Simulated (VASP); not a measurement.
These are PBE GGA, VASP's PBE PAW potentials (set 64) (plane waves; VASP 6.6.1) values and carry that method's errors.

VASP ran on this input.

File KPOINTS:
```
Regular mesh
0
G
  8 8 8
```

**INCAR**
```
ISMEAR = 0
LMAXMIX = 6
NELM = 100   ! most electronic steps
LREAL = .FALSE.   ! projection in real space or not
ALGO = Normal
SYSTEM = EuO
LWAVE = .FALSE.
SIGMA = 0.05   ! width (eV)
LCHARG = .FALSE.
ISIF = 2   ! forces and stress, cell fixed
LASPH = .TRUE.   ! aspherical one-centre terms
EDIFF = 1E-3   ! SCF stop (eV)
ENCUT = 520   ! plane-wave cut-off (eV)
PREC = Accurate
GGA = PE   ! PBE
```

POSCAR:
```
EuO
1
    0.0000000000     2.6214000000     2.6214000000
    2.6214000000     0.0000000000     2.6214000000
    2.6214000000     2.6214000000     0.0000000000
Eu O
1 1
Direct
  0.0000000000   0.0000000000   0.0000000000
  0.5000000000   0.5000000000   0.5000000000
```

POTCAR, in this order: Eu_2 O (PBE.64 set). Program: vasp_std.

The 4f electrons are frozen in the core of the lanthanide potential, so 4f levels, which can set the real gap, and their magnetism are missing.

Problem. Predict the energy per atom (σ→0), pressure, band gap (on the k-mesh).

Solution. 
| Item | Result |
|---|---|
| energy per atom (σ→0) | -627.0 kJ/mol-atom |
| band gap (on the k-mesh) | 2.91 eV |
| pressure | -11.55 GPa |

### OSZICAR
```
...
DAV:   3    -0.147779705319E+02   -0.97753E+01   -0.94993E+01  1032   0.942E+01
DAV:   4    -0.149392482167E+02   -0.16128E+00   -0.16084E+00  1004   0.105E+01
DAV:   5    -0.149415240782E+02   -0.22759E-02   -0.22752E-02   981   0.948E-01    0.124E+01
DAV:   6    -0.131464847669E+02    0.17950E+01   -0.14555E+01   997   0.281E+01    0.129E+01
DAV:   7    -0.129934924001E+02    0.15299E+00   -0.85996E-01   995   0.793E+00    0.749E+00
DAV:   8    -0.129986280417E+02   -0.51356E-02   -0.89209E-02   978   0.417E+00    0.737E-01
DAV:   9    -0.129977823544E+02    0.84569E-03   -0.35123E-03   820   0.720E-01
   1 F= -.12997782E+02 E0= -.12997782E+02  d E =-.116666E-16
```

The compound is EuO in the rock salt structure. The cell was not relaxed at this level. The run is one of a series of settings (EDIFF = 1E-3 against the base run), some of them coarse on purpose.
